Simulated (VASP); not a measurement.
These are r2SCAN meta-GGA, VASP's PBE PAW potentials (set 64) (plane waves; VASP) values and carry that method's errors.

VASP ran on this input.

File POSCAR:
```
Sc(001) slab
1
    3.3314318310     0.0000000000     0.0000000000
   -1.6657159155     2.8851045095     0.0000000000
    0.0000000000     0.0000000000    25.1460688407
Sc
4
Direct
  0.6666670000   0.3333330000   0.4484140000
  0.3333330000   0.6666670000   0.3452430000
  0.6666670000   0.3333330000   0.6547570000
  0.3333330000   0.6666670000   0.5515860000
```

File KPOINTS:
```
kpoints
0
Gamma
 10 10 1
0 0 0
```

**INCAR**
```
SYSTEM = Sc(001) slab
PREC = Normal; ENCUT = 400; LREAL = .False.
LASPH = .True.
EDIFF = 1E-5; NELM = 100; NELMIN = 4
ALGO = Normal; LMAXMIX = 4; LMIXTAU = .True.
ISMEAR = 1; SIGMA = 0.1
METAGGA = R2SCAN
IBRION = 2; NSW = 50; ISIF = 2
EDIFFG = -0.03
LWAVE = .True.; LCHARG = .False.
DIPOL = 0.5 0.5 0.5
LDIPOL = .True.; IDIPOL = 3
```

POTCAR, in this order: Sc_sv (PBE.64 set). Program: vasp_std.

The resulting files:

**OSZICAR**
```
...
DAV:  57    -0.437872195963E+02    0.72595E-03   -0.37173E-05   784   0.539E-02    0.790E-02
DAV:  58    -0.437847029286E+02    0.25167E-02   -0.10441E-04   786   0.954E-02    0.844E-02
DAV:  59    -0.437854965837E+02   -0.79366E-03   -0.11521E-05   572   0.359E-02    0.841E-02
DAV:  60    -0.437949508115E+02   -0.94542E-02   -0.75619E-04   752   0.199E-01    0.799E-02
DAV:  61    -0.437973102379E+02   -0.23594E-02   -0.16591E-04  1072   0.133E-01    0.861E-02
DAV:  62    -0.438003886893E+02   -0.30785E-02   -0.13906E-04   766   0.106E-01    0.822E-02
DAV:  63    -0.437997348633E+02    0.65383E-03   -0.86226E-06   512   0.304E-02    0.819E-02
DAV:  64    -0.437988004408E+02    0.93442E-03   -0.94998E-06   482   0.298E-02    0.844E-02
DAV:  65    -0.437984783874E+02    0.32205E-03   -0.34620E-06   406   0.259E-02    0.857E-02
DAV:  66    -0.437669201878E+02    0.31558E-01   -0.86782E-03   740   0.635E-01    0.919E-02
DAV:  67    -0.437695047579E+02   -0.25846E-02   -0.50515E-04  1072   0.212E-01    0.916E-02
DAV:  68    -0.437713822733E+02   -0.18775E-02   -0.59009E-05   622   0.523E-02    0.911E-02
DAV:  69    -0.437679374410E+02    0.34448E-02   -0.17732E-04   652   0.874E-02    0.928E-02
DAV:  70    -0.437635839820E+02    0.43535E-02   -0.41257E-04   638   0.122E-01    0.916E-02
DAV:  71    -0.437936502896E+02   -0.30066E-01   -0.81668E-03   738   0.545E-01    0.758E-02
DAV:  72    -0.437919537437E+02    0.16965E-02   -0.46774E-04  1048   0.174E-01    0.766E-02
DAV:  73    -0.437903336050E+02    0.16201E-02   -0.38175E-05   674   0.497E-02    0.723E-02
DAV:  74    -0.437997528134E+02   -0.94192E-02   -0.77174E-04   754   0.212E-01    0.636E-02
DAV:  75    -0.438060252997E+02   -0.62725E-02   -0.48747E-04   922   0.193E-01    0.596E-02
DAV:  76    -0.438291525943E+02   -0.23127E-01   -0.39597E-03   742   0.546E-01    0.571E-02
DAV:  77    -0.438253942471E+02    0.37583E-02   -0.31688E-04  1108   0.152E-01    0.530E-02
DAV:  78    -0.438237653000E+02    0.16289E-02   -0.31207E-05   612   0.524E-02    0.499E-02
DAV:  79    -0.438140323691E+02    0.97329E-02   -0.66038E-04   742   0.225E-01    0.492E-02
DAV:  80    -0.438144310864E+02   -0.39872E-03   -0.25479E-05   706   0.660E-02    0.497E-02
DAV:  81    -0.438160596695E+02   -0.16286E-02   -0.47846E-05   618   0.510E-02    0.526E-02
DAV:  82    -0.438165260905E+02   -0.46642E-03   -0.42972E-06   400   0.307E-02    0.536E-02
DAV:  83    -0.438175943879E+02   -0.10683E-02   -0.54158E-05   642   0.624E-02    0.549E-02
DAV:  84    -0.438176511321E+02   -0.56744E-04   -0.56193E-06   400   0.282E-02    0.576E-02
DAV:  85    -0.438228283915E+02   -0.51773E-02   -0.32550E-04   834   0.168E-01    0.670E-02
DAV:  86    -0.438289120135E+02   -0.60836E-02   -0.30061E-04   932   0.167E-01    0.645E-02
DAV:  87    -0.438282329224E+02    0.67909E-03   -0.41325E-05   778   0.526E-02    0.729E-02
DAV:  88    -0.438329233073E+02   -0.46904E-02   -0.62702E-05   642   0.740E-02    0.723E-02
DAV:  89    -0.438341442936E+02   -0.12210E-02   -0.25670E-05   548   0.565E-02    0.719E-02
DAV:  90    -0.438314650754E+02    0.26792E-02   -0.52990E-05   566   0.822E-02    0.619E-02
DAV:  91    -0.438319007255E+02   -0.43565E-03   -0.25559E-04   992   0.133E-01    0.461E-02
DAV:  92    -0.438276216521E+02    0.42791E-02   -0.16275E-04   930   0.158E-01    0.412E-02
DAV:  93    -0.438211621425E+02    0.64595E-02   -0.30775E-04   744   0.158E-01    0.386E-02
DAV:  94    -0.438144709929E+02    0.66911E-02   -0.45007E-04   756   0.197E-01    0.349E-02
DAV:  95    -0.438001473374E+02    0.14324E-01   -0.16524E-03   734   0.347E-01    0.324E-02
DAV:  96    -0.437757349142E+02    0.24412E-01   -0.41537E-03   732   0.481E-01    0.355E-02
DAV:  97    -0.437764731765E+02   -0.73826E-03   -0.40221E-04  1016   0.139E-01    0.333E-02
DAV:  98    -0.437776824292E+02   -0.12093E-02   -0.25474E-05   696   0.516E-02    0.330E-02
DAV:  99    -0.437757684134E+02    0.19140E-02   -0.42212E-05   590   0.539E-02    0.345E-02
DAV: 100    -0.437757197558E+02    0.48658E-04   -0.16607E-05   652   0.423E-02
   1 F= -.43775720E+02 E0= -.43774601E+02  d E =-.437757E+02
       N       E                     dE             d eps       ncg     rms          rms(c)
DAV:   1    -0.437675993050E+02    0.81691E-02   -0.24043E+00   952   0.301E+01    0.249E-01
DAV:   2    -0.437715557764E+02   -0.39565E-02   -0.92590E-02  1040   0.282E+00    0.134E-01
DAV:   3    -0.437714879690E+02    0.67807E-04   -0.18723E-02  1208   0.960E-01    0.166E-01
DAV:   4    -0.437738606986E+02   -0.23727E-02   -0.72352E-03  1176   0.483E-01    0.413E-02
DAV:   5    -0.437745815254E+02   -0.72083E-03   -0.56389E-04  1116   0.242E-01    0.177E-02
DAV:   6    -0.437700653745E+02    0.45162E-02   -0.38315E-04   888   0.149E-01    0.118E-02
DAV:   7    -0.437673126910E+02    0.27527E-02   -0.18615E-04   678   0.809E-02    0.643E-03
DAV:   8    -0.437648328431E+02    0.24798E-02   -0.26710E-04   640   0.972E-02    0.461E-03
DAV:   9    -0.437631796973E+02    0.16531E-02   -0.13219E-04   644   0.745E-02    0.665E-03
DAV:  10    -0.437635152685E+02   -0.33557E-03   -0.17429E-05   630   0.373E-02    0.726E-03
DAV:  11    -0.437621694699E+02    0.13458E-02   -0.10477E-04   532   0.584E-02    0.883E-03
DAV:  12    -0.437619385846E+02    0.23089E-03   -0.10831E-05   638   0.377E-02    0.936E-03
DAV:  13    -0.437623396950E+02   -0.40111E-03   -0.15317E-05   536   0.242E-02    0.971E-03
DAV:  14    -0.437599838668E+02    0.23558E-02   -0.81956E-04   622   0.131E-01    0.105E-02
DAV:  15    -0.437604780154E+02   -0.49415E-03   -0.10367E-04   514   0.603E-02    0.128E-02
DAV:  16    -0.437607637259E+02   -0.28571E-03   -0.16916E-03   616   0.160E-01    0.220E-02
DAV:  17    -0.437606419276E+02    0.12180E-03   -0.56325E-05   756   0.611E-02    0.207E-02
DAV:  18    -0.437606340547E+02    0.78729E-05   -0.23594E-06   560   0.228E-02
   2 F= -.43760634E+02 E0= -.43759867E+02  d E =0.150857E-01
       N       E                     dE             d eps       ncg     rms          rms(c)
DAV:   1    -0.437480134857E+02    0.12628E-01   -0.45256E+00   952   0.414E+01    0.299E-01
DAV:   2    -0.437668126508E+02   -0.18799E-01   -0.17081E-01  1032   0.381E+00    0.205E-01
DAV:   3    -0.437659437317E+02    0.86892E-03   -0.31599E-02  1192   0.125E+00    0.170E-01
DAV:   4    -0.437650757454E+02    0.86799E-03   -0.96412E-03  1120   0.660E-01    0.665E-02
DAV:   5    -0.437648333755E+02    0.24237E-03   -0.10799E-03  1212   0.278E-01    0.324E-02
DAV:   6    -0.437641715396E+02    0.66184E-03   -0.42535E-04   782   0.162E-01    0.185E-02
DAV:   7    -0.437643097051E+02   -0.13817E-03   -0.14150E-04   734   0.806E-02    0.860E-03
DAV:   8    -0.437645977552E+02   -0.28805E-03   -0.14020E-04   540   0.977E-02    0.637E-03
DAV:   9    -0.437648547714E+02   -0.25702E-03   -0.34373E-05   576   0.607E-02    0.568E-03
DAV:  10    -0.437648431167E+02    0.11655E-04   -0.17025E-05   546   0.404E-02    0.458E-03
DAV:  11    -0.437649608349E+02   -0.11772E-03   -0.13988E-05   546   0.393E-02    0.407E-03
DAV:  12    -0.437650804496E+02   -0.11961E-03   -0.52093E-05   528   0.501E-02    0.319E-03
DAV:  13    -0.437652256855E+02   -0.14524E-03   -0.27113E-05   524   0.428E-02    0.257E-03
DAV:  14    -0.437654209972E+02   -0.19531E-03   -0.68650E-05   526   0.550E-02    0.123E-03
DAV:  15    -0.437654990907E+02   -0.78094E-04   -0.26727E-05   620   0.420E-02    0.167E-03
DAV:  16    -0.437655018658E+02   -0.27751E-05   -0.42777E-06   528   0.244E-02
   3 F= -.43765502E+02 E0= -.43764873E+02  d E =0.102179E-01
       N       E                     dE             d eps       ncg     rms          rms(c)
DAV:   1    -0.437647591142E+02    0.73998E-03   -0.25241E-01   954   0.980E+00    0.681E-02
DAV:   2    -0.437656156153E+02   -0.85650E-03   -0.94551E-03  1026   0.875E-01    0.494E-02
DAV:   3    -0.437655862876E+02    0.29328E-04   -0.16805E-03  1200   0.286E-01    0.365E-02
DAV:   4    -0.437656718971E+02   -0.85610E-04   -0.49860E-04   960   0.156E-01    0.170E-02
DAV:   5    -0.437656732864E+02   -0.13893E-05   -0.48790E-05   766   0.560E-02
   4 F= -.43765673E+02 E0= -.43765030E+02  d E =0.100465E-01
```

### OUTCAR
```
------------------------ aborting loop because EDIFF is reached ----------------------------------------
  FORCE on cell =-STRESS in cart. coord.  units (eV):
  Direction    XX          YY          ZZ          XY          YZ          ZX
  --------------------------------------------------------------------------------------
  Total       -0.8482204     -0.8482203     -0.3956270      0.0000000      0.0000000      0.0000000
  in kB       -5.6228525     -5.6228522     -2.6226112      0.0000000      0.0000000      0.0000000
  external PRESSURE =      -4.6227720 kB  Pullay stress =       0.0000000 kB
  volume of cell :      241.69
      direct lattice vectors                 reciprocal lattice vectors
     3.331431831  0.000000000  0.000000000     0.300171233  0.173303947  0.000000000
    -1.665715916  2.885104510  0.000000000     0.000000000  0.346607895  0.000000000
     0.000000000  0.000000000 25.146068841     0.000000000  0.000000000  0.039767647
 POSITION                                       TOTAL-FORCE (eV/Angst)
 -----------------------------------------------------------------------------------
      1.66572      0.96170     11.24144        -0.000000      0.000000      0.004129
     -0.00000      1.92340      8.69655        -0.000000      0.000000      0.026571
      1.66572      0.96170     16.44952         0.000000     -0.000000     -0.026571
     -0.00000      1.92340     13.90463         0.000000      0.000000     -0.004129
 -----------------------------------------------------------------------------------
    total drift:                                0.000000      0.000000     -0.000000
  FREE ENERGIE OF THE ION-ELECTRON SYSTEM (eV)
  ---------------------------------------------------
  free  energy   TOTEN  =       -43.7656732864 eV

  energy  without entropy=      -43.7637432902  energy(sigma->0) =      -43.76502995

 reached required accuracy - stopping structural energy minimisation
```
(Selected blocks of OUTCAR.)

### CONTCAR
```
Sc(001) slab
   1.00000000000000
     3.3314318310000002    0.0000000000000000    0.0000000000000000
    -1.6657159155000001    2.8851045095000001    0.0000000000000000
     0.0000000000000000    0.0000000000000000   25.1460688406999999
  Sc
     4
Direct
     0.6666669999999968    0.3333330000000032    0.4470457740141304
     0.3333330000000032    0.6666669999999968    0.3458414446111389
     0.6666669999999968    0.3333330000000032    0.6541585553888684
     0.3333330000000032    0.6666669999999968    0.5529542259858696
```

File OUTCAR:
```
 val. band max:       -0.3939488695   @ k =   0.3000   0.2000   0.0000

 cond. band min:      -0.3682306120   @ k =   0.3000   0.3000   0.0000


 Fermi energy:        -0.3717812507

 k-point     1 :       0.0000    0.0000    0.0000
  band No.  band energies     occupation
      1     -52.3620      2.00000
      2     -52.3619      2.00000
      3     -51.8269      2.00000
      4     -51.7981      2.00000
      5     -30.1153      2.00000
      6     -30.1090      2.00000
      7     -29.8479      2.00000
      8     -29.8479      2.00000
      9     -29.8479      2.00000
     10     -29.8478      2.00000
     11     -29.5730      2.00000
     12     -29.3903      2.00000
     13     -29.3283      2.00000
     14     -29.3283      2.00000
     15     -29.3019      2.00000
     16     -29.3019      2.00000
     17      -5.5141      2.00000
     18      -4.8414      2.00000
     19      -3.6958      2.00000
     20      -2.5175      2.00000
     21      -0.3429      0.53302
     22      -0.3419      0.51907
     23       0.2054     -0.00000
     24       0.9218     -0.00000
     25       1.1296     -0.00000
     26       1.1298     -0.00000

 k-point     2 :       0.1000   -0.0000    0.0000
  band No.  band energies     occupation
      1     -52.3588      2.00000
      2     -52.3587      2.00000
      3     -51.8232      2.00000
      4     -51.7957      2.00000
      5     -30.1100      2.00000
      6     -30.1048      2.00000
      7     -29.8746      2.00000
      8     -29.8740      2.00000
      9     -29.8538      2.00000
     10     -29.8538      2.00000
     11     -29.5676      2.00000
     12     -29.3960      2.00000
     13     -29.3476      2.00000
     14     -29.3351      2.00000
     15     -29.3249      2.00000
     16     -29.3064      2.00000
     17      -5.2913      2.00000
     18      -4.6247      2.00000
     19      -3.4915      2.00000
     20      -2.3276      2.00000
     21      -0.3205      0.24628
     22      -0.3083      0.12985
...
```

The cell is a thin slab with vacuum, built from Sc (hcp): (001) face. It was run without spin polarisation. The first ionic step stopped at NELM = 100 before reaching EDIFF, so its energy and forces are unreliable, and the apparent rise in energy from that step to the relaxed slab is an artefact. The later steps did converge.
